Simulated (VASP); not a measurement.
These are PBE GGA, VASP's PBE PAW potentials (set 64) (plane waves; VASP) values and carry that method's errors.

A VASP calculation is set up with these files.

File POSCAR:
```
Cu
1
    0.0000000000     1.8050000000     1.8050000000
    1.8050000000     0.0000000000     1.8050000000
    1.8050000000     1.8050000000     0.0000000000
Cu
1
Direct
  0.0000000000   0.0000000000   0.0000000000
```

INCAR:
```
! general
SYSTEM  = Cu
PREC    = Accurate
ENCUT   = 300   ! plane-wave cut-off (eV)
LREAL   = .FALSE.   ! projection in real space or not
LASPH   = .TRUE.

! electronic loop
EDIFF   = 1E-6   ! SCF stop (eV)
NELM    = 100   ! most electronic steps
ALGO    = Normal   ! blocked Davidson
LMAXMIX = 4   ! l cut-off of mixed one-centre charges

! smearing
ISMEAR  = -1   ! Fermi-Dirac
SIGMA   = 0.136

! functional
GGA     = PE   ! PBE

! ions
ISIF    = 2

! output
LWAVE   = .FALSE.
LCHARG  = .FALSE.
```

File KPOINTS:
```
Regular mesh
0
G
6 6 6
```

POTCAR, in this order: Cu (PBE.64 set). Program: vasp_std.

Output of the run:

### OUTCAR
```
 ion  position               nearest neighbor table
   1  0.000  0.000  0.000-
  LATTYP: Found a face centered cubic cell.
 ALAT       =     3.6100000000
 Subroutine PRICEL returns:
 Original cell was already a primitive cell.
 Subroutine GETGRP returns: Found 48 space group operations
The static configuration has the point symmetry O_h .
The dynamic configuration has the point symmetry O_h .
 Subroutine INISYM returns: Found 48 space group operations
 Subroutine IBZKPT returns following result:
 Found     16 irreducible k-points:

 Following reciprocal coordinates:
            Coordinates               Weight
  0.000000  0.000000  0.000000      1.000000
  0.166667  0.000000  0.000000      8.000000
  0.333333  0.000000  0.000000      8.000000
  0.500000  0.000000  0.000000      4.000000
  0.166667  0.166667  0.000000      6.000000
  0.333333  0.166667  0.000000     24.000000
  0.500000  0.166667  0.000000     24.000000
 -0.333333  0.166667  0.000000     24.000000
 -0.166667  0.166667  0.000000     12.000000
  0.333333  0.333333  0.000000      6.000000
  0.500000  0.333333  0.000000     24.000000
 -0.333333  0.333333  0.000000     12.000000
  0.500000  0.500000  0.000000      3.000000
  0.500000  0.333333  0.166667     24.000000
 -0.333333  0.333333  0.166667     24.000000
 -0.333333  0.500000  0.166667     12.000000
   k-points           NKPTS =     16   k-points in BZ     NKDIM =     16   number of bands    NBANDS=      9
   number of dos      NEDOS =    301   number of ions     NIONS =      1
   total plane-waves  NPLWV =   2744
   dimension x,y,z NGX =    14 NGY =   14 NGZ =   14
   dimension x,y,z NGXF=    28 NGYF=   28 NGZF=   28
   ions per type =               1
   PREC   = accura    normal or accurate (medium, high low for compatibility)
   ISTART =      0    job   : 0-new  1-cont  2-samecut
   ICHARG =      2    charge: 1-file 2-atom 10-const
...
```

OSZICAR:
```
       N       E                     dE             d eps       ncg     rms          rms(c)
DAV:   1     0.261069796074E+02    0.26107E+02   -0.40986E+03   296   0.130E+03
DAV:   2    -0.436571021492E+01   -0.30473E+02   -0.29287E+02   288   0.162E+02
DAV:   3    -0.459106071895E+01   -0.22535E+00   -0.22514E+00   352   0.195E+01
DAV:   4    -0.459226861365E+01   -0.12079E-02   -0.12079E-02   410   0.132E+00
DAV:   5    -0.459227725137E+01   -0.86377E-05   -0.86380E-05   325   0.765E-02    0.775E+00
DAV:   6    -0.406585342898E+01    0.52642E+00   -0.17043E+01   301   0.896E+01    0.394E+00
DAV:   7    -0.369366233778E+01    0.37219E+00   -0.26659E+00   303   0.351E+01    0.559E-01
DAV:   8    -0.368337844437E+01    0.10284E-01   -0.57401E-03   342   0.139E+00    0.327E-01
DAV:   9    -0.368149787235E+01    0.18806E-02   -0.12954E-02   313   0.230E+00    0.278E-02
DAV:  10    -0.368150247121E+01   -0.45989E-05   -0.34242E-05   432   0.108E-01    0.878E-03
DAV:  11    -0.368150148928E+01    0.98193E-06   -0.96946E-07   225   0.194E-02
   1 F= -.36815015E+01 E0= -.36660743E+01  d E =-.308544E-01
```

**OUTCAR**
```
------------------------ aborting loop because EDIFF is reached ----------------------------------------
  FORCE on cell =-STRESS in cart. coord.  units (eV):
  Direction    XX          YY          ZZ          XY          YZ          ZX
  --------------------------------------------------------------------------------------
  Total        0.0915369      0.0915369      0.0915369      0.0000000     -0.0000000     -0.0000000
  in kB       12.4693940     12.4693940     12.4693940      0.0000000     -0.0000000     -0.0000000
  external PRESSURE =      12.4693940 kB  Pullay stress =       0.0000000 kB
  volume of cell :       11.76
      direct lattice vectors                 reciprocal lattice vectors
     0.000000000  1.805000000  1.805000000    -0.277008310  0.277008310  0.277008310
     1.805000000  0.000000000  1.805000000     0.277008310 -0.277008310  0.277008310
     1.805000000  1.805000000  0.000000000     0.277008310  0.277008310 -0.277008310
 POSITION                                       TOTAL-FORCE (eV/Angst)
 -----------------------------------------------------------------------------------
      0.00000      0.00000      0.00000        -0.000000      0.000000      0.000000
 -----------------------------------------------------------------------------------
    total drift:                               -0.000000     -0.000000      0.000000
  FREE ENERGIE OF THE ION-ELECTRON SYSTEM (eV)
  ---------------------------------------------------
  free  energy   TOTEN  =        -3.6815014893 eV

  energy  without entropy=       -3.6506471390  energy(sigma->0) =       -3.66607431
```
(Selected blocks of OUTCAR.)

**OUTCAR**
```
 val. band max:        7.5520530775   @ k =   0.5000   0.3333   0.1667

 cond. band min:       8.1037663358   @ k =   0.5000   0.1667   0.0000


 Fermi energy:         7.6394422471

 k-point     1 :       0.0000    0.0000    0.0000
  band No.  band energies     occupation
      1      -1.7472      2.00000
      2       4.5913      2.00000
      3       4.5913      2.00000
      4       4.5913      2.00000
      5       5.4187      2.00000
      6       5.4187      2.00000
      7      30.2738      0.00000
      8      32.9413      0.00000
      9      32.9414      0.00000

 k-point     2 :       0.1667    0.0000    0.0000
  band No.  band energies     occupation
      1      -0.7556      2.00000
      2       4.4154      2.00000
      3       4.7302      2.00000
      4       4.7302      2.00000
      5       5.3903      2.00000
      6       5.3903      2.00000
      7      24.3225      0.00000
      8      30.7117      0.00000
      9      31.2633      0.00000

 k-point     3 :       0.3333    0.0000    0.0000
  band No.  band energies     occupation
      1       1.6261      2.00000
      2       4.5901      2.00000
      3       4.6699      2.00000
      4       4.6699      2.00000
      5       5.7161      2.00000
      6       5.7161      2.00000
      7      16.2702      0.00000
      8      29.4758      0.00000
      9      30.0482      0.00000

 k-point     4 :       0.5000    0.0000    0.0000
  band No.  band energies     occupation
      1       2.5363      2.00000
      2       4.5558      2.00000
      3       4.5558      2.00000
      4       5.9875      1.99999
      5       5.9875      1.99999
      6       6.6223      1.99887
      7      11.4075      0.00000
      8      28.7587      0.00000
      9      29.7677      0.00000

 k-point     5 :       0.1667    0.1667    0.0000
  band No.  band energies     occupation
      1      -0.4326      2.00000
      2       4.2246      2.00000
      3       4.9012      2.00000
...
```

At this cut-off the stress carries a Pulay error, which pulls relaxed volumes low.

The structure is a typed Cu crystal. The cell was not relaxed at this level. The k-mesh is coarse (spacing up to 0.50 per Å, 2π included), so the numbers may not be converged in it. The space between the printed "val. band max" and "cond. band min" comes from this sparse sampling and is no band gap: copper is a metal. The run is one of a series of settings (KPOINTS 6×6×6 Γ-centred mesh against the base run), some of them coarse on purpose.
